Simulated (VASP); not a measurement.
# GdBi (zincblende type) (F-43m) in VASP: further runs

GdBi (zincblende type) is run at these levels: LDA; tasks: single point.

Everything below comes from runs of VASP 6.6.1. Logs are shortened: lines on timing, memory, paths and dates and some standing lists are left out, and cuts for length are marked.

### Step 1. The cell of the first run

Symmetry: F-43m, No. 216, cubic system. Conventional cell: a = 6.126 Å, b = 6.126 Å, c = 6.126 Å, α = 90.00°, β = 90.00°, γ = 90.00°. Gd (site symmetry -43m) has 4 Bi at 2.65 Å within 3.5 Å. Bi (site symmetry -43m) has 4 Gd at 2.65 Å within 3.5 Å.

### Step 2. Single point, LDA, collinear spin, ferromagnetic start (28.74 Å³/atom)

File INCAR:

```
ALGO = Normal ; EDIFF = 1E-6
ENCUT = 520 ; GGA = CA
ISIF = 2 ; ISMEAR = -1
ISPIN = 2 ; LASPH = T
LCHARG = T ; LELF = T
LMAXMIX = 6 ; LORBIT = 11
LREAL = F ; LVHAR = T
LWAVE = F ; MAGMOM = 7 0
NBANDS = 28 ; NELM = 150
PREC = Accurate ; SIGMA = 0.05
```

File KPOINTS:

```
k-points
0
Gamma
  11 11 11
```

File POSCAR:

```
GdBi
1.0
    0.0000000000      3.0630344762      3.0630344762
    3.0630344762      0.0000000000      3.0630344762
    3.0630344762      3.0630344762      0.0000000000
Gd Bi
1 1
Direct
    0.0000000000      0.0000000000      0.0000000000
    0.2500000000      0.2500000000      0.2500000000
```

Potentials or basis: VASP PAW PBE potentials, release 64 (Gd, Bi_d).

Run with:

```sh
> cat potpaw_PBE.64/Gd/POTCAR potpaw_PBE.64/Bi_d/POTCAR > POTCAR
> mpirun -np 1 vasp_std > vasp.out
```

OUTCAR:

```text
EDIFF = 1E-6
   ENCUT = 520
   GGA = CA
   ISIF = 2
   ISMEAR = -1
   ISPIN = 2
   LASPH = T
   LORBIT = 11
   LREAL = F
   NELM = 150
   PREC = Accurate

 ion  position               nearest neighbor table
   1  0.000  0.000  0.000-   2 2.65   2 2.65   2 2.65   2 2.65
   2  0.250  0.250  0.250-   1 2.65   1 2.65   1 2.65   1 2.65

  LATTYP: Found a face centered cubic cell.
 ALAT       =     6.1260689524

  Lattice vectors:

 A1 = (   0.0000000000,   3.0630344762,   3.0630344762)
 A2 = (   3.0630344762,   0.0000000000,   3.0630344762)
 A3 = (   3.0630344762,   3.0630344762,   0.0000000000)

Analysis of symmetry for initial positions (statically):
=====================================================================
 Subroutine PRICEL returns:
 Original cell was already a primitive cell.

 Routine SETGRP: Setting up the symmetry group for a
 face centered cubic supercell.

 Subroutine GETGRP returns: Found 24 space group operations
 (whereof 24 operations were pure point group operations)
 out of a pool of 48 trial point group operations.

The static configuration has the point symmetry T_d .

Analysis of symmetry for dynamics (positions and initial velocities):
=====================================================================
 Subroutine PRICEL returns:
 Original cell was already a primitive cell.

 Routine SETGRP: Setting up the symmetry group for a
 face centered cubic supercell.

 Subroutine GETGRP returns: Found 24 space group operations
 (whereof 24 operations were pure point group operations)
 out of a pool of 48 trial point group operations.

The dynamic configuration has the point symmetry T_d .

Analysis of structural, dynamic, and magnetic symmetry:
=====================================================================
 Subroutine PRICEL returns:
 Original cell was already a primitive cell.

 Routine SETGRP: Setting up the symmetry group for a
 face centered cubic supercell.

 Subroutine GETGRP returns: Found 24 space group operations
 (whereof 24 operations were pure point group operations)
 out of a pool of 48 trial point group operations.

The overall configuration has the point symmetry T_d .

 Subroutine INISYM returns: Found 24 space group operations
 (whereof 24 operations are pure point group operations),
 and found     1 'primitive' translations

----------------------------------------------------------------------------------------

                                     Primitive cell

[... 106 lines left out ...]
   EFERMI_NEDOS =   21; number of points for ismear=-14 and -15
   IALGO  =     38    algorithm
   IMIX   =      4    mixing-type and parameters
     AMIX     =   0.40;   BMIX     =  1.00
     AMIX_MAG =   1.60;   BMIX_MAG =  1.00
  volume/ion in A,a.u.               =      28.74       193.93
  Fermi-wavevector in a.u.,A,eV,Ry     =   1.360664  2.571282 25.189919  1.851407
  Thomas-Fermi vector in A             =   2.487307
   LORBIT       =     11    0 simple, 1 ext, 2 COOP (PROOUT), +10 PAW based schemes
   GGA     = CA    functional components
   LHFCALC =     F    Hartree Fock is set to
   AEXX    =    0.0000 exact exchange contribution
   IVDW    =     0    specifies the selected vdW correction
   LEPSILON=     F    determine dielectric tensor
   LRPA    =     F    only Hartree local field effects (RPA)
 spin polarized calculation
  energy-cutoff  :      520.00
  volume of cell :       57.48
 maximum number of plane-waves:      1565
   NGX = 17   NGY = 17   NGZ = 17

 number of electron      32.9999988 magnetization       7.0005649

 Free energy of the ion-electron system (eV)
  ---------------------------------------------------
  ext. energy  EPLUGINS =         0.00000000
  ---------------------------------------------------
  free energy    TOTEN  =       -15.00212486 eV

  energy without entropy =      -15.00178590  energy(sigma->0) =      -15.00195538

 E-fermi :   5.2593     XC(G=0): -10.5388

 val. band max:        5.0421661116   @ k =   0.4545   0.4545   0.0000
 cond. band min:       5.4307033405   @ k =   0.4545   0.4545   0.0000
 fundamental gap:      0.3885372290
 Fermi energy:         5.2593441131

 spin component 1

 k-point     1 :       0.0000    0.0000    0.0000
  band No.  band energies     occupation
      1     -39.0458      1.00000
      2     -17.8115      1.00000
      3     -17.8115      1.00000
      4     -17.8115      1.00000
      5     -16.7104      1.00000
      6     -16.7104      1.00000
[... 733 lines left out ...]
     27      13.2631      0.00000
     28      14.9313      0.00000

 [... further k-points ...]

 spin component 2

 k-point     1 :       0.0000    0.0000    0.0000
  band No.  band energies     occupation
      1     -36.2438      1.00000
      2     -17.2402      1.00000
      3     -17.2402      1.00000
      4     -17.2402      1.00000
      5     -16.7125      1.00000
      6     -16.7125      1.00000
[... 733 lines left out ...]
     27      14.0454      0.00000
     28      15.2357      0.00000

 [... further k-points ...]
[... 5 lines left out ...]
  --------------------------------------------------------------------------------------
  -------------------------------------------------------------------------------------
  Total       11.2777967     11.2777967     11.2777967      0.0000000     -0.0000000     -0.0000000
  in kB      314.3758605    314.3758605    314.3758605      0.0000000     -0.0000000     -0.0000000
  external PRESSURE =     314.3758605 kB  Pullay stress =       0.0000000 kB

 VOLUME and BASIS-vectors are now :
 -----------------------------------------------------------------------------
  energy-cutoff  :      520.00
  volume of cell :       57.48
      direct lattice vectors                 reciprocal lattice vectors
     0.000000000  3.063034476  3.063034476    -0.163236818  0.163236818  0.163236818
     3.063034476  0.000000000  3.063034476     0.163236818 -0.163236818  0.163236818
     3.063034476  3.063034476  0.000000000     0.163236818  0.163236818 -0.163236818

 POSITION                                       TOTAL-FORCE (eV/Angst)
 -----------------------------------------------------------------------------------
      0.00000      0.00000      0.00000         0.000000      0.000000      0.000000
      1.53152      1.53152      1.53152        -0.000000     -0.000000     -0.000000
 -----------------------------------------------------------------------------------
    total drift:                               -0.000000     -0.000000     -0.000000

  FREE ENERGIE OF THE ION-ELECTRON SYSTEM (eV)
  ---------------------------------------------------
  free  energy   TOTEN  =       -15.0021248637 eV

  energy  without entropy=      -15.0017859010  energy(sigma->0) =      -15.00195538

 total charge

# of ion       s       p       d       f       tot
--------------------------------------------------
    1        2.056   5.594   0.787   7.057  15.494
    2        1.469   2.067   9.901   0.000  13.437
--------------------------------------------------
tot          3.525   7.661  10.688   7.057  28.931

 magnetization (x)

# of ion       s       p       d       f       tot
--------------------------------------------------
    1        0.003  -0.053   0.092   6.718   6.760
    2       -0.007  -0.012   0.006   0.000  -0.013
--------------------------------------------------
tot         -0.004  -0.064   0.098   6.718   6.747
```

OSZICAR:

```text
N       E                     dE             d eps       ncg     rms          rms(c)
DAV:   1     0.277548577439E+03    0.27755E+03   -0.13892E+04  8784   0.584E+03
DAV:   2     0.326794247661E+02   -0.24487E+03   -0.21800E+03  8464   0.613E+02
[... 16 lines left out ...]
DAV:  19    -0.150022413270E+02   -0.76902E-04   -0.14931E-04 10524   0.345E-01    0.750E-01
DAV:  20    -0.150021294952E+02    0.11183E-03   -0.26986E-04 10116   0.632E-01    0.720E-01
DAV:  21    -0.150021352951E+02   -0.57999E-05   -0.14903E-04 11000   0.370E-01    0.493E-01
DAV:  22    -0.150021301276E+02    0.51675E-05   -0.36153E-05 11084   0.783E-02    0.360E-01
DAV:  23    -0.150021249898E+02    0.51378E-05   -0.41176E-05  8688   0.252E-01    0.137E-01
DAV:  24    -0.150021248637E+02    0.12607E-06   -0.46831E-06  8664   0.447E-02
   1 F= -.15002125E+02 E0= -.15001955E+02  d E =-.338963E-03  mag=     7.0004
```

Run time: 5.5 min. Hardware: 1 thread of Oxide Virtual Turin-like, shared host; peak memory 0.25 GiB.

What came out:

```
Free energy                                           : -15.0021 eV
Pressure                                              : 31.4 GPa
Band gap on the k mesh                                : 0.39 eV
Net moment                                            : 7.00 μB per cell
Site moments                                          : Gd +6.76; Bi -0.01 μB
Valence electrons inside the program's atomic spheres : Gd 15.49; Bi 13.44
```

Caveat: the cell stands under pressure; the PAW data sets were made with another functional, which shifts forces and pressure a little; spin-orbit coupling is left out, which moves the levels of the heavy elements; an odd mesh through Γ misses points on the zone boundary, where band edges can lie; semilocal functionals describe open f shells poorly, which spoils levels, moments and volumes. The state reached can hang on the start; a lower one may exist.

### Step 3. Single point, LDA, collinear spin, ferromagnetic start (32.12 Å³/atom)

This run uses another cell than the first one, of 32.12 Å³/atom.

File INCAR:

```
SYSTEM = GdBi
PREC = Accurate
ENCUT = 520
EDIFF = 1E-6
ISMEAR = -1
SIGMA = 0.05
LREAL = .False.
LASPH = .True.
NELM = 150
ALGO = Normal
ISIF = 2
LWAVE = .False.
LCHARG = .True.
ISPIN = 2
MAGMOM = 7 0
LORBIT = 11
LMAXMIX = 6
GGA = CA
LELF = .True.
LVHAR = .True.
NBANDS = 28
```

File KPOINTS:

```
Automatic mesh
0
Gamma
  11 11 11
  0 0 0
```

File POSCAR:

```
GdBi
1.0
    0.0000000000      3.1787285672      3.1787285672
    3.1787285672      0.0000000000      3.1787285672
    3.1787285672      3.1787285672      0.0000000000
Gd Bi
1 1
Direct
    0.0000000000      0.0000000000      0.0000000000
    0.2500000000      0.2500000000      0.2500000000
```

Potentials or basis: VASP PAW PBE potentials, release 64 (Gd, Bi_d).

Run with:

```sh
> cat potpaw_PBE.64/Gd/POTCAR potpaw_PBE.64/Bi_d/POTCAR > POTCAR
> mpirun -np 1 vasp_std > vasp.out
```

OUTCAR:

```text
SYSTEM = GdBi
   PREC = Accurate
   ENCUT = 520
   EDIFF = 1E-6
   ISMEAR = -1
   LREAL = .False.
   LASPH = .True.
   NELM = 150
   ISIF = 2
   ISPIN = 2
   LORBIT = 11
   GGA = CA

 ion  position               nearest neighbor table
   1  0.000  0.000  0.000-   2 2.75   2 2.75   2 2.75   2 2.75
   2  0.250  0.250  0.250-   1 2.75   1 2.75   1 2.75   1 2.75

  LATTYP: Found a face centered cubic cell.
 ALAT       =     6.3574571344
[... 1706 lines left out ...]
  external PRESSURE =     176.2710648 kB  Pullay stress =       0.0000000 kB

 VOLUME and BASIS-vectors are now :
 -----------------------------------------------------------------------------
  energy-cutoff  :      520.00
  volume of cell :       64.24
      direct lattice vectors                 reciprocal lattice vectors
     0.000000000  3.178728567  3.178728567    -0.157295595  0.157295595  0.157295595
     3.178728567  0.000000000  3.178728567     0.157295595 -0.157295595  0.157295595
     3.178728567  3.178728567  0.000000000     0.157295595  0.157295595 -0.157295595

 POSITION                                       TOTAL-FORCE (eV/Angst)
 -----------------------------------------------------------------------------------
      0.00000      0.00000      0.00000         0.000000     -0.000000     -0.000000
      1.58936      1.58936      1.58936        -0.000000      0.000000      0.000000
 -----------------------------------------------------------------------------------
    total drift:                               -0.000000     -0.000000     -0.000000

  FREE ENERGIE OF THE ION-ELECTRON SYSTEM (eV)
  ---------------------------------------------------
  free  energy   TOTEN  =       -16.0245326556 eV

  energy  without entropy=      -16.0244866971  energy(sigma->0) =      -16.02450968

 total charge

# of ion       s       p       d       f       tot
--------------------------------------------------
    1        2.051   5.582   0.687   7.049  15.369
    2        1.453   1.995   9.887   0.000  13.335
--------------------------------------------------
tot          3.503   7.578  10.575   7.049  28.705

 magnetization (x)

# of ion       s       p       d       f       tot
--------------------------------------------------
    1        0.003  -0.055   0.085   6.738   6.771
    2       -0.007  -0.010   0.004   0.000  -0.013
--------------------------------------------------
tot         -0.004  -0.065   0.089   6.738   6.758
```

Run time: 12 min. Hardware: 1 thread of Oxide Virtual Turin-like, shared host; peak memory 0.29 GiB.

What came out:

```yaml
Free_energy: -16.0245 eV
Pressure: 17.6 GPa
Band_gap_on_the_k_mesh: 0.69 eV
Net_moment: 7.00 μB per cell
Site_moments: Gd +6.77; Bi -0.01 μB
Valence_electrons_inside_the_program's_atomic_spheres: Gd 15.37; Bi 13.34
```

Caveat: the cell stands under pressure; the PAW data sets were made with another functional, which shifts forces and pressure a little; spin-orbit coupling is left out, which moves the levels of the heavy elements; an odd mesh through Γ misses points on the zone boundary, where band edges can lie; semilocal functionals describe open f shells poorly, which spoils levels, moments and volumes.
